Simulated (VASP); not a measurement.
Input:

```
GaSe
1.0
    3.74797     0.00000     0.00000
   -1.87399     3.24584     0.00000
    0.00000     0.00000    19.46193
Ga Se
2 2
Direct
  0.66667   0.33333   0.43761
  0.66667   0.33333   0.56239
  0.33333   0.66667   0.37747
  0.33333   0.66667   0.62253
```

Method: PBEsol GGA, VASP's PBE PAW potentials (set 64) (plane waves; VASP). Settings: 400 eV cut-off, Gaussian smearing of 0.050 eV, potentials Ga_d Se.

The cell holds a wide vacuum, so values per volume refer to the whole cell.

Q: Give the energies of bands 13 to 22 at the high-symmetry points, in eV from the valence-band maximum.

A: 
| band | Γ | M | K |
|---|---|---|---|
| 13 | -6.14 | -6.79 | -6.63 |
| 14 | -3.40 | -5.86 | -5.63 |
| 15 | -0.55 | -3.10 | -3.95 |
| 16 | -0.55 | -1.92 | -3.54 |
| 17 | -0.42 | -1.73 | -2.15 |
| 18 | -0.42 | -1.66 | -1.57 |
| 19 | -0.11 | -1.34 | -1.41 |
| 20 | 2.05 | 2.28 | 2.51 |
| 21 | 2.97 | 2.30 | 3.44 |
| 22 | 4.79 | 4.35 | 4.70 |

The gap is indirect, 2.05 eV, from the valence maximum at K-Γ at 0.76 to the conduction minimum at Γ.

The cell is a sheet with vacuum, built from a generated structure.
